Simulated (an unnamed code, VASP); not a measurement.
**InSb3N: VASP beside the unnamed code**

```
In Sb N
1.0
     4.83813    0.00000    0.00000
     0.00000    4.83813    0.00000
     0.00000    0.00000    4.83813
In Sb N
1 3 1
Direct
  0.00000 0.00000 0.00000
  0.50000 0.50000 0.00000
  0.00000 0.50000 0.50000
  0.50000 0.00000 0.50000
  0.50000 0.50000 0.50000
```

The cell comes from a database or a generator and needn't be the stable form of this composition.

Alike in both runs: functional PBE; k mesh 6 × 6 × 6; occupations gaussian, width 0.1 eV; no spin polarisation.

The unnamed code relaxed the structure, and its values are those at the end. VASP's run is a single point on that final structure, the one shown.

|  | VASP | unnamed code |
| --- | --- | --- |
| version | VASP 6.6.1 | unnamed code |
| potentials or method | VASP PAW PBE potentials, release 64 (In_d, Sb, N) | scalar-relativistic, plane waves, PAW |
| plane-wave cutoff (eV) | 520 | 420 |
| valence electrons in the cell | 33 | 63 |

|  | VASP | unnamed code | unnamed code less VASP |
| --- | --- | --- | --- |
| gap on the k mesh at the Fermi level (eV) | none | none | - |
| pressure (GPa) | 0.1 | 0.4 | +0.30 |

A gap of «none» marks a metal or a gap that the smearing closes. With one functional, cell and mesh, what is left measures potentials, basis and numerics. The two sets of potentials don't hold the same shells in valence.

Spin-orbit coupling is left out, which matters for the levels of Sb.
